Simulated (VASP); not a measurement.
Level of theory: PBE GGA, VASP's PBE PAW potentials (set 64) (plane waves; VASP).

A VASP calculation is set up with these files.

KPOINTS:
```
Automatic mesh
0
Gamma
5 5 1
0.5 0.5 0.5
```

INCAR:
```
! general
SYSTEM  = ZnS
PREC    = Accurate
ENCUT   = 300
LREAL   = Auto
LASPH   = .TRUE.

! electronic loop
EDIFF   = 1E-6
NELM    = 100   ! most electronic steps
ALGO    = Normal
LMAXMIX = 4   ! l cut-off of mixed one-centre charges

! smearing
ISMEAR  = 0   ! Gaussian
SIGMA   = 0.01   ! width (eV)

! functional
GGA     = PE   ! PBE

! ions
ISIF    = 2

! output
LWAVE   = .FALSE.
LCHARG  = .FALSE.
```

**POSCAR**
```
ZnS
1
    3.8073200000     0.0000000000     0.0000000000
   -1.9036600000     3.2972360000     0.0000000000
    0.0000000000     0.0000000000    31.1424000000
Zn S
10 10
Direct
  0.6666670000   0.3333330000   0.2000000000
  0.3333330000   0.6666670000   0.7000000000
  0.0000000000   0.0000000000   0.8000000000
  0.0000000000   0.0000000000   0.3000000000
  0.6666670000   0.3333330000   0.9000000000
  0.3333330000   0.6666670000   0.4000000000
  0.3333330000   0.6666670000   0.1001000000
  0.6666670000   0.3333330000   0.6001000000
  0.0000000000   0.0000000000   0.0001000000
  0.0000000000   0.0000000000   0.5001000000
  0.6666670000   0.3333330000   0.2749000000
  0.3333330000   0.6666670000   0.7749000000
  0.0000000000   0.0000000000   0.0750000000
  0.0000000000   0.0000000000   0.5750000000
  0.6666670000   0.3333330000   0.6750000000
  0.3333330000   0.6666670000   0.1750000000
  0.0000000000   0.0000000000   0.8749000000
  0.0000000000   0.0000000000   0.3749000000
  0.3333330000   0.6666670000   0.4751000000
  0.6666670000   0.3333330000   0.9751000000
```

POTCAR, in this order: Zn S (PBE.64 set). Program: vasp_std.

The run wrote:

File OUTCAR:
```
 ion  position               nearest neighbor table
   1  0.667  0.333  0.200-  16 2.33  16 2.33  16 2.33  11 2.33
   2  0.333  0.667  0.700-  15 2.33  15 2.33  15 2.33  12 2.33
   3  0.000  0.000  0.800-  17 2.33  12 2.33  12 2.33  12 2.33
   4  0.000  0.000  0.300-  18 2.33  11 2.33  11 2.33  11 2.33
   5  0.667  0.333  0.900-  17 2.33  17 2.33  17 2.33  20 2.34
   6  0.333  0.667  0.400-  18 2.33  18 2.33  18 2.33  19 2.34
   7  0.333  0.667  0.100-  16 2.33  13 2.33  13 2.33  13 2.33
   8  0.667  0.333  0.600-  15 2.33  14 2.33  14 2.33  14 2.33
   9  0.000  0.000  0.000-  20 2.33  20 2.33  20 2.33  13 2.33
  10  0.000  0.000  0.500-  19 2.33  19 2.33  19 2.33  14 2.33
  11  0.667  0.333  0.275-   1 2.33   4 2.33   4 2.33   4 2.33
  12  0.333  0.667  0.775-   2 2.33   3 2.33   3 2.33   3 2.33
  13  0.000  0.000  0.075-   9 2.33   7 2.33   7 2.33   7 2.33
  14  0.000  0.000  0.575-  10 2.33   8 2.33   8 2.33   8 2.33
  15  0.667  0.333  0.675-   2 2.33   2 2.33   2 2.33   8 2.33
  16  0.333  0.667  0.175-   1 2.33   1 2.33   1 2.33   7 2.33
  17  0.000  0.000  0.875-   3 2.33   5 2.33   5 2.33   5 2.33
  18  0.000  0.000  0.375-   4 2.33   6 2.33   6 2.33   6 2.33
  19  0.333  0.667  0.475-  10 2.33  10 2.33  10 2.33   6 2.34
  20  0.667  0.333  0.975-   9 2.33   9 2.33   9 2.33   5 2.34
  LATTYP: Found a hexagonal cell.
 ALAT       =     3.8073200000
 C/A-ratio  =     8.1796119055
 Subroutine PRICEL returns:
 Original cell was already a primitive cell.
 Subroutine GETGRP returns: Found 12 space group operations
The static configuration has the point symmetry C_3v.
 The point group associated with its full space group is C_6v.
The dynamic configuration has the point symmetry C_3v.
 Subroutine INISYM returns: Found 12 space group operations
 Subroutine IBZKPT returns following result:
 Found      9 irreducible k-points:

 Following reciprocal coordinates:
            Coordinates               Weight
  0.100000  0.100000  0.500000      6.000000
  0.300000  0.100000  0.500000     12.000000
  0.500000  0.100000  0.500000     12.000000
 -0.300000  0.100000  0.500000     12.000000
...
```

### OSZICAR
```
       N       E                     dE             d eps       ncg     rms          rms(c)
DAV:   1     0.130738280383E+04    0.13074E+04   -0.58415E+04  1944   0.137E+03
DAV:   2     0.136951827652E+03   -0.11704E+04   -0.11196E+04  1944   0.367E+02
DAV:   3    -0.604010006256E+02   -0.19735E+03   -0.19318E+03  2100   0.142E+02
DAV:   4    -0.723919133400E+02   -0.11991E+02   -0.11896E+02  2244   0.367E+01
DAV:   5    -0.726488307482E+02   -0.25692E+00   -0.25632E+00  2200   0.540E+00    0.231E+01
DAV:   6    -0.682534233153E+02    0.43954E+01   -0.87464E+00  2936   0.415E+01    0.173E+01
DAV:   7    -0.689233882438E+02   -0.66996E+00   -0.17014E+01  2224   0.100E+01    0.582E+00
DAV:   8    -0.684549982829E+02    0.46839E+00   -0.14390E+00  2464   0.685E+00    0.240E+00
DAV:   9    -0.684076752903E+02    0.47323E-01   -0.56884E-01  2424   0.356E+00    0.727E-01
DAV:  10    -0.684079659293E+02   -0.29064E-03   -0.21893E-02  2336   0.165E+00    0.605E-01
DAV:  11    -0.684082863428E+02   -0.32041E-03   -0.29649E-03  2248   0.224E-01    0.567E-01
DAV:  12    -0.684119627766E+02   -0.36764E-02   -0.10410E-02  2600   0.815E-01    0.330E-01
DAV:  13    -0.684096134161E+02    0.23494E-02   -0.51058E-03  2568   0.687E-01    0.264E-01
DAV:  14    -0.684093702905E+02    0.24313E-03   -0.12095E-03  2440   0.186E-01    0.142E-01
DAV:  15    -0.684093892976E+02   -0.19007E-04   -0.19462E-04  2144   0.573E-02    0.128E-01
DAV:  16    -0.684093875852E+02    0.17124E-05   -0.14277E-06  1336   0.439E-03    0.127E-01
DAV:  17    -0.684093884794E+02   -0.89424E-06   -0.23451E-07  1152   0.289E-03
   1 F= -.68409388E+02 E0= -.68409388E+02  d E =-.723651E-14
```

File OUTCAR:
```
------------------------ aborting loop because EDIFF is reached ----------------------------------------
  FORCE on cell =-STRESS in cart. coord.  units (eV):
  Direction    XX          YY          ZZ          XY          YZ          ZX
  --------------------------------------------------------------------------------------
  Total        6.1507875      6.1507881      6.0686881      0.0000000      0.0000000      0.0000000
  in kB       25.2069217     25.2069242     24.8704654      0.0000000      0.0000000      0.0000000
  external PRESSURE =      25.0947704 kB  Pullay stress =       0.0000000 kB
  volume of cell :      390.95
      direct lattice vectors                 reciprocal lattice vectors
     3.807320000  0.000000000  0.000000000     0.262651944  0.151642163  0.000000000
    -1.903660000  3.297236000  0.000000000     0.000000000  0.303284327  0.000000000
     0.000000000  0.000000000 31.142400000     0.000000000  0.000000000  0.032110563
  FREE ENERGIE OF THE ION-ELECTRON SYSTEM (eV)
  ---------------------------------------------------
  free  energy   TOTEN  =       -68.4093884794 eV

  energy  without entropy=      -68.4093884794  energy(sigma->0) =      -68.40938848
```
(Selected blocks of OUTCAR.)

### OUTCAR
```
 val. band max:        2.0925776654   @ k =  -0.1000   0.1000   0.5000

 cond. band min:       5.0719564839   @ k =  -0.1000   0.1000   0.5000


 Fermi energy:         2.1431241998

 k-point     1 :       0.1000    0.1000    0.5000
  band No.  band energies     occupation
      1     -10.7962      2.00000
      2     -10.7962      2.00000
      3     -10.6586      2.00000
      4     -10.6586      2.00000
      5     -10.4211      2.00000
      6     -10.4211      2.00000
      7     -10.1610      2.00000
      8     -10.1610      2.00000
      9      -9.9861      2.00000
     10      -9.9861      2.00000
     11      -4.1824      2.00000
     12      -4.1824      2.00000
     13      -4.1713      2.00000
     14      -4.1713      2.00000
     15      -4.1484      2.00000
     16      -4.1484      2.00000
     17      -4.1225      2.00000
     18      -4.1225      2.00000
     19      -4.1154      2.00000
     20      -4.1154      2.00000
     21      -4.0896      2.00000
     22      -4.0896      2.00000
     23      -4.0834      2.00000
     24      -4.0834      2.00000
     25      -4.0754      2.00000
     26      -4.0754      2.00000
     27      -4.0517      2.00000
     28      -4.0517      2.00000
     29      -4.0437      2.00000
     30      -4.0437      2.00000
     31      -4.0371      2.00000
     32      -4.0371      2.00000
     33      -4.0149      2.00000
     34      -4.0149      2.00000
     35      -4.0016      2.00000
     36      -4.0016      2.00000
     37      -3.9331      2.00000
     38      -3.9331      2.00000
     39      -3.7348      2.00000
     40      -3.7348      2.00000
     41      -3.6883      2.00000
     42      -3.6883      2.00000
     43      -3.6794      2.00000
     44      -3.6794      2.00000
     45      -3.6678      2.00000
     46      -3.6678      2.00000
     47      -3.6582      2.00000
     48      -3.6582      2.00000
     49      -3.6433      2.00000
     50      -3.6433      2.00000
     51      -3.6391      2.00000
...
```

At this cut-off the stress carries a Pulay error, which pulls relaxed volumes low.

The structure comes from a computed database's ZnS entry; how it stands against other phases isn't given here. The cell was not relaxed at this level. The run is one of a series of settings (KPOINTS 5×5×1 Γ-centred mesh shifted by (0.5, 0.5, 0.5) against the base run), some of them coarse on purpose. The shifted mesh leaves out Γ, where ZnS has its valence band top and conduction band bottom, so the band edges printed here give too wide a gap.
